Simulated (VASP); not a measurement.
# ZrAs (P6/mmm) in VASP: notebook

ZrAs is run at these levels: PBE; tasks: single point.

All numbers are computed with VASP 6.6.1; they aren't measurements. Logs are shortened: lines on timing, memory, paths and dates and some standing lists are left out, and cuts for length are marked.

### Step 1. The cell of the first run

The structure is hexagonal, space group P6/mmm (No. 191). Conventional cell: a = 3.083 Å, b = 3.083 Å, c = 5.365 Å, α = 90.00°, β = 90.00°, γ = 120.00°. Zr (site symmetry 6/mmm) has 2 As at 2.68 Å and 6 Zr at 3.08 Å within 3.5 Å. As (site symmetry 6/mmm) has 2 Zr at 2.68 Å and 6 As at 3.08 Å within 3.5 Å.

### Step 2. Single point, PBE

File INCAR:

```
ALGO     = Normal         # electronic algorithm
EDIFF    = 1E-6           # SCF threshold, eV
ENCUT    = 500            # plane-wave cutoff, eV
GGA      = PE             # functional
GGA_COMPAT= F            
ISIF     = 2              # what is computed and relaxed
ISMEAR   = -1             # smearing method
LASPH    = T              # aspherical terms in the spheres
LCHARG   = F              # write CHGCAR
LREAL    = F              # projectors in reciprocal space
LWAVE    = F              # write WAVECAR
NBANDS   = 16             # bands
NELM     = 120            # most SCF steps
PREC     = Accurate       # precision mode
SIGMA    = 0.05           # smearing width, eV
```

File KPOINTS:

```
k-points
0
Gamma
  10 10 5
```

File POSCAR:

```
ZrAs
1.0
    3.0829684999      0.0000000000      0.0000000000
   -1.5414842499      2.6699293893      0.0000000000
    0.0000000000      0.0000000000      5.3648300487
Zr As
1 1
Direct
    0.0000000000      0.0000000000      0.0000000000
    0.0000000000      0.0000000000      0.5000000000
```

Potentials or basis: VASP PAW PBE potentials, release 64 (Zr_sv, As).

The run is started by

```sh
$ cat potpaw_PBE.64/Zr_sv/POTCAR potpaw_PBE.64/As/POTCAR > POTCAR
$ mpirun -np 1 vasp_std > vasp.out
```

OUTCAR:

```text
EDIFF = 1E-6
   ENCUT = 500
   GGA = PE
   ISIF = 2
   ISMEAR = -1
   LASPH = T
   LREAL = F
   NELM = 120
   PREC = Accurate

 ion  position               nearest neighbor table
   1  0.000  0.000  0.000-   2 2.68   2 2.68
   2  0.000  0.000  0.500-   1 2.68   1 2.68

  LATTYP: Found a hexagonal cell.
 ALAT       =     3.0829684999
 C/A-ratio  =     1.7401507829

  Lattice vectors:

 A1 = (   3.0829684999,   0.0000000000,   0.0000000000)
 A2 = (  -1.5414842499,   2.6699293893,   0.0000000000)
 A3 = (   0.0000000000,   0.0000000000,   5.3648300487)

Analysis of symmetry for initial positions (statically):
=====================================================================
 Subroutine PRICEL returns:
 Original cell was already a primitive cell.

 Routine SETGRP: Setting up the symmetry group for a
 hexagonal supercell.

 Subroutine GETGRP returns: Found 24 space group operations
 (whereof 24 operations were pure point group operations)
 out of a pool of 24 trial point group operations.

The static configuration has the point symmetry D_6h.

Analysis of symmetry for dynamics (positions and initial velocities):
=====================================================================
 Subroutine PRICEL returns:
 Original cell was already a primitive cell.

 Routine SETGRP: Setting up the symmetry group for a
 hexagonal supercell.

 Subroutine GETGRP returns: Found 24 space group operations
 (whereof 24 operations were pure point group operations)
 out of a pool of 24 trial point group operations.

The dynamic configuration has the point symmetry D_6h.

 Subroutine INISYM returns: Found 24 space group operations
 (whereof 24 operations are pure point group operations),
 and found     1 'primitive' translations

----------------------------------------------------------------------------------------

                                     Primitive cell

  volume of cell :      44.1596

[... 78 lines left out ...]
 SYSTEM =  unknown system
   PREC   = accura    normal or accurate (medium, high low for compatibility)
   ISTART =      0    job   : 0-new  1-cont  2-samecut
   ICHARG =      2    charge: 1-file 2-atom 10-const
   ISPIN  =      1    spin polarized calculation?
   LNONCOLLINEAR =      F non collinear calculations
   LSORBIT =      F    spin-orbit coupling
   LASPH  =      T    aspherical Exc in radial PAW
   ENCUT  =  500.0 eV  36.75 Ry    6.06 a.u.   5.62  5.62  9.78*2*pi/ulx,y,z
   NELM   =    120;   NELMIN=  2; NELMDL= -5     # of ELM steps
   EDIFF  = 0.1E-05   stopping-criterion for ELM
   LREAL  =      F    real-space projection
   EDIFFG = 0.1E-04   stopping-criterion for IOM
   NSW    =      0    number of steps for IOM
   IBRION =     -1    ionic relax: 0-MD 1-quasi-New 2-CG
   NFREE  =      0    steps in history (QN), initial steepest desc. (CG)
   ISIF   =      2    stress and relaxation
   ISYM   =      2    0-nonsym 1-usesym 2-fastsym
   POTIM  = 0.5000    time-step for ionic-motion
   TEBEG  =    0.0;   TEEND  =   0.0 temperature during run
   PSTRESS=    0.0 pullay stress
   NELECT =      17.0000    total number of electrons
   NUPDOWN=      -1.0000    fix difference up-down
   EMIN   =  10.00;   EMAX   =-10.00  energy-range for DOS
   EFERMI =   0.00;   METHOD = LEGACY
   ISMEAR =    -1;   SIGMA  =   0.05  broadening in eV -4-tet -1-fermi 0-gaus
   EFERMI_NEDOS =   21; number of points for ismear=-14 and -15
   IALGO  =     38    algorithm
   IMIX   =      4    mixing-type and parameters
     AMIX     =   0.40;   BMIX     =  1.00
     AMIX_MAG =   1.60;   BMIX_MAG =  1.00
  volume/ion in A,a.u.               =      22.08       149.00
  Fermi-wavevector in a.u.,A,eV,Ry     =   1.190921  2.250514 19.297037  1.418292
  Thomas-Fermi vector in A             =   2.326994
   LORBIT       =      0    0 simple, 1 ext, 2 COOP (PROOUT), +10 PAW based schemes
   GGA     = PE    functional components
   LHFCALC =     F    Hartree Fock is set to
   AEXX    =    0.0000 exact exchange contribution
   IVDW    =     0    specifies the selected vdW correction
   LEPSILON=     F    determine dielectric tensor
   LRPA    =     F    only Hartree local field effects (RPA)
 non-spin polarized calculation
  energy-cutoff  :      500.00
  volume of cell :       44.16
 maximum number of plane-waves:      1141
 NGX is ok and might be reduce to    24
   NGX = 11   NGY = 11   NGZ = 19

 number of electron      17.0000001 magnetization

 Free energy of the ion-electron system (eV)
  ---------------------------------------------------
  ext. energy  EPLUGINS =         0.00000000
  ---------------------------------------------------
  free energy    TOTEN  =       -12.80884500 eV

  energy without entropy =      -12.79199117  energy(sigma->0) =      -12.80041808

 E-fermi :   7.3557     XC(G=0): -10.6560

 val. band max:        7.3412658472   @ k =   0.3000   0.2000   0.0000
 cond. band min:       7.3820765636   @ k =   0.3000   0.3000   0.0000
 fundamental gap:      0.0408107164
 Fermi energy:         7.3557351542

 k-point     1 :       0.0000    0.0000    0.0000
  band No.  band energies     occupation
      1     -41.5099      2.00000
      2     -19.6710      2.00000
      3     -18.9968      2.00000
      4     -18.9968      2.00000
      5      -5.6465      2.00000
      6       3.6826      2.00000
[... 433 lines left out ...]
      3     -19.5052      2.00000
      4     -19.2930      2.00000
      5      -2.5794      2.00000
      6       2.5366      2.00000
[... 8 lines left out ...]
     15      15.7746      0.00000
     16      16.5107      0.00000

 [... further k-points ...]

------------------------ aborting loop because EDIFF is reached ----------------------------------------

  FORCE on cell =-STRESS in cart. coord.  units (eV):
  Direction    XX          YY          ZZ          XY          YZ          ZX
  --------------------------------------------------------------------------------------
  -------------------------------------------------------------------------------------
  Total        0.4659513      0.4659514      0.5883380      0.0000000      0.0000000      0.0000000
  in kB       16.9054307     16.9054351     21.3458111      0.0000000      0.0000000      0.0000000
  external PRESSURE =      18.3855589 kB  Pullay stress =       0.0000000 kB

 VOLUME and BASIS-vectors are now :
 -----------------------------------------------------------------------------
  energy-cutoff  :      500.00
  volume of cell :       44.16
      direct lattice vectors                 reciprocal lattice vectors
     3.082968500  0.000000000  0.000000000     0.324362704  0.187270870  0.000000000
    -1.541484250  2.669929389  0.000000000     0.000000000  0.374541740  0.000000000
     0.000000000  0.000000000  5.364830049     0.000000000  0.000000000  0.186399195

 POSITION                                       TOTAL-FORCE (eV/Angst)
 -----------------------------------------------------------------------------------
      0.00000      0.00000      0.00000         0.000000      0.000000      0.000000
      0.00000      0.00000      2.68242        -0.000000      0.000000      0.000000
 -----------------------------------------------------------------------------------
    total drift:                               -0.000000      0.000000     -0.000000

  FREE ENERGIE OF THE ION-ELECTRON SYSTEM (eV)
  ---------------------------------------------------
  free  energy   TOTEN  =       -12.8088449994 eV

  energy  without entropy=      -12.7919911668  energy(sigma->0) =      -12.80041808
```

It took 8.3 s on 1 thread of Intel Xeon 6975P-C (Granite Rapids), shared host; peak memory 0.17 GiB.

What came out:

```yaml
Free_energy: -12.8088 eV
Pressure: 1.8 GPa
Band_gap_on_the_k_mesh: zero (an odd number of electrons rules out a gap without spin polarisation)
```

### Step 3. Single point, PBE

This run uses another cell than the first one, of 22.53 Å³/atom.

File INCAR:

```
SYSTEM = ZrAs
PREC = Accurate
ENCUT = 500
EDIFF = 1E-6
ISMEAR = -1
SIGMA = 0.05
LREAL = .False.
LASPH = .True.
NELM = 120
ALGO = Normal
ISIF = 2
LWAVE = .False.
LCHARG = .False.
GGA = PE
NBANDS = 16
GGA_COMPAT = .False.
```

File KPOINTS:

```
regular mesh
0
Gamma
  10 10 5
  0 0 0
```

File POSCAR:

```
ZrAs
1.0
    3.1038000000      0.0000000000      0.0000000000
   -1.5519000000      2.6879700000      0.0000000000
    0.0000000000      0.0000000000      5.4010800000
Zr As
1 1
Direct
    0.0000000000      0.0000000000      0.0000000000
    0.0000000000      0.0000000000      0.5000000000
```

Potentials or basis: VASP PAW PBE potentials, release 64 (Zr_sv, As).

The run is started by

```sh
$ cat potpaw_PBE.64/Zr_sv/POTCAR potpaw_PBE.64/As/POTCAR > POTCAR
$ mpirun -np 1 vasp_std > vasp.out
```

OUTCAR:

```text
SYSTEM = ZrAs
   PREC = Accurate
   ENCUT = 500
   EDIFF = 1E-6
   ISMEAR = -1
   LREAL = .False.
   LASPH = .True.
   NELM = 120
   ISIF = 2
   GGA = PE

 ion  position               nearest neighbor table
   1  0.000  0.000  0.000-   2 2.70   2 2.70
   2  0.000  0.000  0.500-   1 2.70   1 2.70

  LATTYP: Found a hexagonal cell.
 ALAT       =     3.1038000000
 C/A-ratio  =     1.7401507829

  Lattice vectors:

 A1 = (   3.1038000000,   0.0000000000,   0.0000000000)
 A2 = (  -1.5519000000,   2.6879700000,   0.0000000000)
 A3 = (   0.0000000000,   0.0000000000,   5.4010800000)

Analysis of symmetry for initial positions (statically):
=====================================================================
 Subroutine PRICEL returns:
 Original cell was already a primitive cell.

 Routine SETGRP: Setting up the symmetry group for a
 hexagonal supercell.

 Subroutine GETGRP returns: Found 24 space group operations
 (whereof 24 operations were pure point group operations)
 out of a pool of 24 trial point group operations.

The static configuration has the point symmetry D_6h.

Analysis of symmetry for dynamics (positions and initial velocities):
[... 160 lines left out ...]

 val. band max:        7.1284527374   @ k =   0.3000   0.2000   0.0000
 cond. band min:       7.1427740865   @ k =   0.3000   0.3000   0.0000
 fundamental gap:      0.0143213491
 Fermi energy:         7.1423664386

 k-point     1 :       0.0000    0.0000    0.0000
  band No.  band energies     occupation
      1     -41.7671      2.00000
      2     -19.9158      2.00000
      3     -19.2804      2.00000
      4     -19.2804      2.00000
      5      -5.7357      2.00000
      6       3.5130      2.00000
[... 433 lines left out ...]
      3     -19.7617      2.00000
      4     -19.5590      2.00000
      5      -2.7671      2.00000
      6       2.4265      2.00000
[... 8 lines left out ...]
     15      15.4841      0.00000
     16      16.1684      0.00000

 [... further k-points ...]

------------------------ aborting loop because EDIFF is reached ----------------------------------------

  FORCE on cell =-STRESS in cart. coord.  units (eV):
  Direction    XX          YY          ZZ          XY          YZ          ZX
  --------------------------------------------------------------------------------------
  -------------------------------------------------------------------------------------
  Total        0.0806176      0.0806176     -0.0646712      0.0000000      0.0000000      0.0000000
  in kB        2.8664307      2.8664314     -2.2994441      0.0000000      0.0000000      0.0000000
  external PRESSURE =       1.1444727 kB  Pullay stress =       0.0000000 kB

 VOLUME and BASIS-vectors are now :
 -----------------------------------------------------------------------------
  energy-cutoff  :      500.00
  volume of cell :       45.06
      direct lattice vectors                 reciprocal lattice vectors
     3.103800000  0.000000000  0.000000000     0.322185708  0.186013981  0.000000000
    -1.551900000  2.687970000  0.000000000     0.000000000  0.372027962  0.000000000
     0.000000000  0.000000000  5.401080000     0.000000000  0.000000000  0.185148156

 POSITION                                       TOTAL-FORCE (eV/Angst)
 -----------------------------------------------------------------------------------
      0.00000      0.00000      0.00000        -0.000000      0.000000      0.000000
      0.00000      0.00000      2.70054         0.000000      0.000000      0.000000
 -----------------------------------------------------------------------------------
    total drift:                               -0.000000      0.000000     -0.000000

  FREE ENERGIE OF THE ION-ELECTRON SYSTEM (eV)
  ---------------------------------------------------
  free  energy   TOTEN  =       -12.8144326826 eV

  energy  without entropy=      -12.7970371471  energy(sigma->0) =      -12.80573491
```

OSZICAR:

```text
N       E                     dE             d eps       ncg     rms          rms(c)
DAV:   1     0.104086930472E+03    0.10409E+03   -0.79354E+03  1344   0.940E+02
DAV:   2    -0.855644571893E+01   -0.11264E+03   -0.10765E+03  1760   0.245E+02
DAV:   3    -0.130297035714E+02   -0.44733E+01   -0.44255E+01  2160   0.407E+01
DAV:   4    -0.130973552546E+02   -0.67652E-01   -0.67614E-01  1752   0.465E+00
DAV:   5    -0.130984391408E+02   -0.10839E-02   -0.10839E-02  1952   0.453E-01    0.104E+01
DAV:   6    -0.128773160154E+02    0.22112E+00   -0.38840E-01  1712   0.477E+00    0.469E+00
DAV:   7    -0.128326267934E+02    0.44689E-01   -0.14977E-01  1632   0.249E+00    0.151E+00
DAV:   8    -0.128133926827E+02    0.19234E-01   -0.42129E-02  1656   0.153E+00    0.454E-01
DAV:   9    -0.128144393649E+02   -0.10467E-02   -0.58859E-03  1648   0.689E-01    0.543E-02
DAV:  10    -0.128144339947E+02    0.53702E-05   -0.18292E-04  2000   0.954E-02    0.221E-02
DAV:  11    -0.128144333523E+02    0.64237E-06   -0.21204E-05  1616   0.359E-02    0.488E-03
DAV:  12    -0.128144326826E+02    0.66969E-06   -0.14324E-06  1472   0.833E-03
   1 F= -.12814433E+02 E0= -.12805735E+02  d E =-.173955E-01
```

stdout:

```text
POSCAR found type information on POSCAR ZrAs
 POSCAR found :  2 types and       2 ions
 scaLAPACK will be used
 LDA part: xc-table for (Slater+PW92), standard interpolation
 POSCAR, INCAR and KPOINTS ok, starting setup
 FFT: planning ... GRIDC
 FFT: planning ... GRID_SOFT
 FFT: planning ... GRID
 WAVECAR not read
 entering main loop
```

It took 8.3 s on 1 thread of Intel Xeon 6975P-C (Granite Rapids), shared host; peak memory 0.17 GiB.

What came out:

```yaml
Free_energy: -12.8144 eV
Pressure: 0.1 GPa
Band_gap_on_the_k_mesh: zero (an odd number of electrons rules out a gap without spin polarisation)
```

Stress tensor (GPa, compression positive):
```
 0.29  0.00  0.00
 0.00  0.29  0.00
 0.00  0.00 -0.23
```

### Step 4. Single point, PBE

This run uses another cell than the first one, of 22.53 Å³/atom.

File INCAR:

```
PREC     = Accurate       # precision mode
ENCUT    = 500            # plane-wave cutoff, eV
EDIFF    = 1E-6           # SCF threshold, eV
ISMEAR   = -1             # smearing method
SIGMA    = 0.05           # smearing width, eV
LREAL    = F              # projectors in reciprocal space
LASPH    = T              # aspherical terms in the spheres
NELM     = 120            # most SCF steps
ALGO     = Normal         # electronic algorithm
ISIF     = 2              # what is computed and relaxed
LWAVE    = F              # write WAVECAR
LCHARG   = T              # write CHGCAR
GGA      = PE             # functional
LELF     = T              # ELF
LVHAR    = T            
NBANDS   = 16             # bands
GGA_COMPAT= F
```

File KPOINTS:

```
regular mesh
0
Gamma
  10 10 5
```

POSCAR is that of step 3.

The run is started by

```sh
$ cat potpaw_PBE.64/Zr_sv/POTCAR potpaw_PBE.64/As/POTCAR > POTCAR
$ mpirun -np 1 vasp_std > vasp.out
```

Run time: 8.6 s. Hardware: 1 thread of Intel Xeon 6975P-C (Granite Rapids), shared host; peak memory 0.17 GiB.

It converged, with:

```
Free energy            : -12.8144 eV
Pressure               : 0.1 GPa
Band gap on the k mesh : zero (an odd number of electrons rules out a gap without spin polarisation)
```

Stress tensor (GPa, compression positive):
```
 0.29  0.00  0.00
 0.00  0.29  0.00
 0.00  0.00 -0.23
```

Levels at points of the mesh, in eV from the Fermi level:
| k point | band 5 | band 6 | band 7 | band 8 | band 9 | band 10 | band 11 | band 12 |
| --- | --- | --- | --- | --- | --- | --- | --- | --- |
| (0.00, 0.00, 0.00) | -12.88 | -3.63 | -3.50 | 1.15 | 1.15 | 1.95 | 3.56 | 3.56 |
| (0.50, 0.00, 0.00) | -9.99 | -4.89 | -2.22 | -1.52 | -0.72 | 1.76 | 2.55 | 3.27 |

### Step 5. Single point, PBE

This run uses another cell than the first one, of 22.98 Å³/atom.

File INCAR:

```
  PREC = Accurate
  ENCUT = 500
  EDIFF = 1E-6
  ISMEAR = -1
  SIGMA = 0.05
  LREAL = F
  LASPH = T
  NELM = 120
  ALGO = Normal
  ISIF = 2
  LWAVE = F
  LCHARG = T
  GGA = PE
  LELF = T
  LVHAR = T
  NBANDS = 16
  GGA_COMPAT = F
```

KPOINTS is that of step 4.

File POSCAR:

```
ZrAs
1.0
    3.1243555659      0.0000000000      0.0000000000
   -1.5621777830      2.7057716446      0.0000000000
    0.0000000000      0.0000000000      5.4368497842
Zr As
1 1
Direct
    0.0000000000      0.0000000000      0.0000000000
    0.0000000000      0.0000000000      0.5000000000
```

The run is started by

```sh
$ cat potpaw_PBE.64/Zr_sv/POTCAR potpaw_PBE.64/As/POTCAR > POTCAR
$ mpirun -np 1 vasp_std > vasp.out
```

It took 8.6 s on 1 thread of Intel Xeon 6975P-C (Granite Rapids), shared host; peak memory 0.17 GiB.

It converged, with:

```yaml
Free_energy: -12.8108 eV
Pressure: -1.5 GPa
Band_gap_on_the_k_mesh: zero (an odd number of electrons rules out a gap without spin polarisation)
```

Stress tensor (GPa, compression positive):
```
-0.99  0.00  0.00
 0.00 -0.99  0.00
 0.00  0.00 -2.37
```

Levels at points of the mesh, in eV from the Fermi level:
```csv
k point,band 6,band 7,band 8,band 9,band 10,band 11
"(0.00, 0.00, 0.00)",-3.59,-3.49,1.13,1.13,1.90,3.48
"(0.50, 0.00, 0.00)",-4.79,-2.18,-1.46,-0.74,1.72,2.50
```

### Step 6. The runs side by side

```csv
cell,gap on the mesh (eV),pressure (GPa)
"a = 3.083, b = 3.083, c = 5.365 Å, angles 90.0, 90.0, 120.0°, 2 atoms",none,1.8
"a = 3.104, b = 3.104, c = 5.401 Å, angles 90.0, 90.0, 120.0°, 2 atoms",none,0.1
"a = 3.124, b = 3.124, c = 5.437 Å, angles 90.0, 90.0, 120.0°, 2 atoms",none,-1.5
```

Alike in all rows: task single point; level PBE; potentials or basis VASP PAW PBE potentials, release 64 (Zr_sv, As); no spin polarisation; k mesh 10 × 10 × 5; cutoff (eV) 500; smearing fermi-dirac 0.05 eV.

Absolute energies hang on the potentials; compare differences alone.
